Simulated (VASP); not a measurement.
Given:

```xyz
3
Lattice="0.0000 3.1779 3.1779 3.1779 0.0000 3.1779 3.1779 3.1779 0.0000" Properties=species:S:1:pos:R:3 pbc="T T T"
Mg     1.5889     1.5889     1.5889
Mg     4.7668     4.6918     4.7668
Ge     0.0000     0.0000     0.0000
```

Computed with PBEsol GGA, VASP's PBE PAW potentials (set 64) (plane waves; VASP 6.6.1). Settings: 480 eV cut-off, 6×6×6 Γ-centred mesh, Gaussian smearing of 0.050 eV, potentials Mg Ge_d.

Task: Give the force on each atom (eV/Å).

Result: 
```
atom     Fx      Fy     Fz
----  -----  ------  -----
Mg1   0.000  -0.121  0.000
Mg2   0.000   0.310  0.000
Ge3   0.000  -0.189  0.000
```

Task: Give the stress tensor in GPa (positive for a compressed cell).

Result: 
```
 0.02   0.00  -0.34
 0.00   0.12   0.00
-0.34   0.00   0.02
```
The pressure is its mean diagonal, 0.05 GPa.

The compound is Mg2Ge in the antifluorite structure. This cell was strained or had an atom moved on purpose.
